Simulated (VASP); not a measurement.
# KScSe3 (Pm-3m) in VASP: further runs, part 2 of 2

VASP 6.6.1.

## 4. Single point, PBEsol

INCAR reads:

```
SYSTEM = KScSe3
PREC = Accurate
ENCUT = 500
EDIFF = 1E-6
ISMEAR = 1
SIGMA = 0.02
LREAL = .False.
LASPH = .True.
NELM = 120
ALGO = Normal
ISIF = 2
LWAVE = .False.
LCHARG = .False.
GGA = PS
NBANDS = 27
GGA_COMPAT = .False.
```

KPOINTS reads:

```
regular mesh
0
Gamma
  5 5 5
  0 0 0
```

POSCAR reads:

```
KScSe3
1.0
    5.1674177250      0.0000000000      0.0000000000
    0.0000000000      5.1674177250      0.0000000000
    0.0000000000      0.0000000000      5.1674177250
K Sc Se
1 1 3
Direct
    0.0000000000      0.0000000000      0.0000000000
    0.5000000000      0.5000000000      0.5000000000
    0.5000000000      0.5000000000      0.0000000000
    0.0000000000      0.5000000000      0.5000000000
    0.5000000000      0.0000000000      0.5000000000
```

Potentials or basis: VASP PAW PBE potentials, release 64 (K_sv, Sc_sv, Se).

Launch:

```console
> cat potpaw_PBE.64/K_sv/POTCAR potpaw_PBE.64/Sc_sv/POTCAR potpaw_PBE.64/Se/POTCAR > POTCAR
> mpirun -np 1 vasp_std > vasp.out
```

OUTCAR:

```text
SYSTEM = KScSe3
   PREC = Accurate
   ENCUT = 500
   EDIFF = 1E-6
   ISMEAR = 1
   LREAL = .False.
   LASPH = .True.
   NELM = 120
   ISIF = 2
   GGA = PS

 ion  position               nearest neighbor table
   1  0.000  0.000  0.000-
   2  0.500  0.500  0.500-   3 2.58   4 2.58   5 2.58   3 2.58   5 2.58   4 2.58
   3  0.500  0.500  0.000-   2 2.58   2 2.58
   4  0.000  0.500  0.500-   2 2.58   2 2.58
   5  0.500  0.000  0.500-   2 2.58   2 2.58

  LATTYP: Found a simple cubic cell.
[... 485 lines left out ...]
  --------------------------------------------------------------------------------------
  -------------------------------------------------------------------------------------
  Total        0.1370675      0.1370675      0.1370675      0.0000000      0.0000000     -0.0000000
  in kB        1.5915645      1.5915645      1.5915645      0.0000000      0.0000000     -0.0000000
  external PRESSURE =       1.5915645 kB  Pullay stress =       0.0000000 kB

 VOLUME and BASIS-vectors are now :
 -----------------------------------------------------------------------------
  energy-cutoff  :      500.00
  volume of cell :      137.98
      direct lattice vectors                 reciprocal lattice vectors
     5.167417725  0.000000000  0.000000000     0.193520256  0.000000000  0.000000000
     0.000000000  5.167417725  0.000000000     0.000000000  0.193520256  0.000000000
     0.000000000  0.000000000  5.167417725     0.000000000  0.000000000  0.193520256

 POSITION                                       TOTAL-FORCE (eV/Angst)
 -----------------------------------------------------------------------------------
      0.00000      0.00000      0.00000         0.000000      0.000000      0.000000
      2.58371      2.58371      2.58371         0.000000      0.000000      0.000000
      2.58371      2.58371      0.00000         0.000000      0.000000      0.000000
      0.00000      2.58371      2.58371         0.000000      0.000000      0.000000
      2.58371      0.00000      2.58371         0.000000      0.000000      0.000000
 -----------------------------------------------------------------------------------
    total drift:                                0.000000      0.000000     -0.000000

  FREE ENERGIE OF THE ION-ELECTRON SYSTEM (eV)
  ---------------------------------------------------
  free  energy   TOTEN  =       -24.2414354668 eV

  energy  without entropy=      -24.2406028047  energy(sigma->0) =      -24.24115791
```

OSZICAR:

```text
N       E                     dE             d eps       ncg     rms          rms(c)
DAV:   1     0.393887299200E+03    0.39389E+03   -0.16515E+04   540   0.125E+03
DAV:   2     0.200589744142E+02   -0.37383E+03   -0.36506E+03   556   0.377E+02
DAV:   3    -0.233896021957E+02   -0.43449E+02   -0.42648E+02   765   0.118E+02
DAV:   4    -0.256344043189E+02   -0.22448E+01   -0.22317E+01   832   0.278E+01
DAV:   5    -0.257249976413E+02   -0.90593E-01   -0.90496E-01   802   0.480E+00    0.102E+01
DAV:   6    -0.243374991569E+02    0.13875E+01   -0.36310E+00   760   0.183E+01    0.420E+00
DAV:   7    -0.242639736409E+02    0.73526E-01   -0.23907E-01   802   0.303E+00    0.227E+00
DAV:   8    -0.242407696820E+02    0.23204E-01   -0.78564E-02   634   0.156E+00    0.272E-01
DAV:   9    -0.242414827274E+02   -0.71305E-03   -0.15828E-02   880   0.701E-01    0.182E-01
DAV:  10    -0.242414285712E+02    0.54156E-04   -0.10532E-03   841   0.269E-01    0.607E-02
DAV:  11    -0.242414351512E+02   -0.65801E-05   -0.13523E-04   840   0.116E-01    0.384E-02
DAV:  12    -0.242414412800E+02   -0.61288E-05   -0.71762E-05   909   0.781E-02    0.143E-02
DAV:  13    -0.242414357962E+02    0.54838E-05   -0.22035E-05   735   0.478E-02    0.544E-03
DAV:  14    -0.242414354668E+02    0.32946E-06   -0.10315E-06   455   0.681E-03
   1 F= -.24241435E+02 E0= -.24241158E+02  d E =-.832662E-03
```

Wall time 28 s (1 thread of AMD EPYC 7R13 (Zen 3), shared host); peak memory 0.22 GiB.

What came out:

| Property | Result |
| --- | --- |
| Free energy | -24.2414 eV |
| Pressure | 0.2 GPa |
| Band gap on the k mesh | zero (band 19 reaches 1.90 eV, above the bottom of band 20 at 1.24 eV) |

Levels at points of the mesh, in eV from the Fermi level:
| k point | band 15 | band 16 | band 17 | band 18 | band 19 | band 20 | band 21 | band 22 | band 23 | band 24 |
| --- | --- | --- | --- | --- | --- | --- | --- | --- | --- | --- |
| (0.00, 0.00, 0.00) | -0.38 | -0.38 | -0.38 | 0.42 | 0.42 | 0.42 | 1.98 | 1.98 | 1.98 | 3.46 |

Caveat: the PAW data sets were made with another functional, which shifts forces and pressure a little.

## 5. Single point, PBEsol

This run uses another cell than the first one, of 27.87 Å³/atom, 1.010 times its volume.

INCAR reads:

```
SYSTEM = KScSe3
ALGO = Normal
EDIFF = 1E-6
ENCUT = 500
GGA = PS
GGA_COMPAT = .FALSE.
ISIF = 2
ISMEAR = 1
LASPH = .TRUE.
LCHARG = .FALSE.
LREAL = .FALSE.
LWAVE = .FALSE.
NBANDS = 27
NELM = 120
PREC = Accurate
SIGMA = 0.02
```

KPOINTS reads:

```
k-points
0
G
  5 5 5
  0 0 0
```

Edit POSCAR of step 4 so:

```diff
@@ -2,5 +2,5 @@
 1.0
-    5.1674177250      0.0000000000      0.0000000000
-    0.0000000000      5.1674177250      0.0000000000
-    0.0000000000      0.0000000000      5.1674177250
+    5.1845853519      0.0000000000      0.0000000000
+    0.0000000000      5.1845853519      0.0000000000
+    0.0000000000      0.0000000000      5.1845853519
 K Sc Se
```

Potentials or basis: VASP PAW PBE potentials, release 64 (K_sv, Sc_sv, Se).

Launch:

```console
> cat potpaw_PBE.64/K_sv/POTCAR potpaw_PBE.64/Sc_sv/POTCAR potpaw_PBE.64/Se/POTCAR > POTCAR
> mpirun -np 1 vasp_std > vasp.out
```

OUTCAR:

```text
SYSTEM = KScSe3
   EDIFF = 1E-6
   ENCUT = 500
   GGA = PS
   ISIF = 2
   ISMEAR = 1
   LASPH = .TRUE.
   LREAL = .FALSE.
   NELM = 120
   PREC = Accurate

 ion  position               nearest neighbor table
   1  0.000  0.000  0.000-
   2  0.500  0.500  0.500-   3 2.59   4 2.59   5 2.59   3 2.59   5 2.59   4 2.59
   3  0.500  0.500  0.000-   2 2.59   2 2.59
   4  0.000  0.500  0.500-   2 2.59   2 2.59
   5  0.500  0.000  0.500-   2 2.59   2 2.59

  LATTYP: Found a simple cubic cell.
 ALAT       =     5.1845853519

  Lattice vectors:

 A1 = (   5.1845853519,   0.0000000000,   0.0000000000)
 A2 = (   0.0000000000,   5.1845853519,   0.0000000000)
 A3 = (   0.0000000000,   0.0000000000,   5.1845853519)

Analysis of symmetry for initial positions (statically):
=====================================================================
 Subroutine PRICEL returns:
 Original cell was already a primitive cell.

[... 157 lines left out ...]
  free energy    TOTEN  =       -24.24112902 eV

  energy without entropy =      -24.24017934  energy(sigma->0) =      -24.24081246

 E-fermi :   1.2310     XC(G=0):  -8.8847

 val. band max:        1.2270928376   @ k =   0.2000   0.2000   0.2000
 cond. band min:       1.2345570548   @ k =   0.2000   0.2000   0.0000
 fundamental gap:      0.0074642173
 Fermi energy:         1.2309724745

 k-point     1 :       0.0000    0.0000    0.0000
  band No.  band energies     occupation
      1     -47.1589      2.00000
      2     -27.7937      2.00000
      3     -25.9320      2.00000
      4     -25.9320      2.00000
      5     -25.9320      2.00000
      6     -11.3509      2.00000
[... 289 lines left out ...]
     26       7.3125      0.00000
     27       7.5119      0.00000

------------------------ aborting loop because EDIFF is reached ----------------------------------------

  FORCE on cell =-STRESS in cart. coord.  units (eV):
  Direction    XX          YY          ZZ          XY          YZ          ZX
  --------------------------------------------------------------------------------------
  -------------------------------------------------------------------------------------
  Total       -0.2415270     -0.2415270     -0.2415270      0.0000000     -0.0000000     -0.0000000
  in kB       -2.7767334     -2.7767334     -2.7767334      0.0000000     -0.0000000     -0.0000000
  external PRESSURE =      -2.7767334 kB  Pullay stress =       0.0000000 kB

 VOLUME and BASIS-vectors are now :
 -----------------------------------------------------------------------------
  energy-cutoff  :      500.00
  volume of cell :      139.36
      direct lattice vectors                 reciprocal lattice vectors
     5.184585352  0.000000000  0.000000000     0.192879456  0.000000000  0.000000000
     0.000000000  5.184585352  0.000000000     0.000000000  0.192879456  0.000000000
     0.000000000  0.000000000  5.184585352     0.000000000  0.000000000  0.192879456

 POSITION                                       TOTAL-FORCE (eV/Angst)
 -----------------------------------------------------------------------------------
      0.00000      0.00000      0.00000         0.000000      0.000000      0.000000
      2.59229      2.59229      2.59229         0.000000      0.000000      0.000000
      2.59229      2.59229      0.00000         0.000000      0.000000      0.000000
      0.00000      2.59229      2.59229         0.000000      0.000000      0.000000
      2.59229      0.00000      2.59229         0.000000      0.000000      0.000000
 -----------------------------------------------------------------------------------
    total drift:                                0.000000      0.000000     -0.000000

  FREE ENERGIE OF THE ION-ELECTRON SYSTEM (eV)
  ---------------------------------------------------
  free  energy   TOTEN  =       -24.2411290217 eV

  energy  without entropy=      -24.2401793399  energy(sigma->0) =      -24.24081246
```

It took 29 s on 1 thread of AMD EPYC 7R13 (Zen 3), shared host; peak memory 0.22 GiB.

Results:

| Item | Value |
| --- | --- |
| Free energy | -24.2411 eV |
| Pressure | -0.3 GPa |
| Band gap on the k mesh | zero (band 19 reaches 1.82 eV, above the bottom of band 20 at 1.18 eV) |

Caveat: the PAW data sets were made with another functional, which shifts forces and pressure a little.

## 6. Overview

```csv
cell,gap on the mesh (eV),pressure (GPa)
"a = 5.167 Å, 5 atoms",none,0.2
"a = 5.150 Å, 5 atoms",none,0.6
"a = 5.185 Å, 5 atoms",none,-0.3
```

Alike in all rows: task single point; level PBEsol; potentials or basis VASP PAW PBE potentials, release 64 (K_sv, Sc_sv, Se); no spin polarisation; k mesh 5 × 5 × 5; cutoff (eV) 500; smearing methfessel-paxton 0.02 eV.

Caveats: the PAW data sets were made with another functional, which shifts forces and pressure a little.

Absolute energies hang on the potentials; compare differences alone.
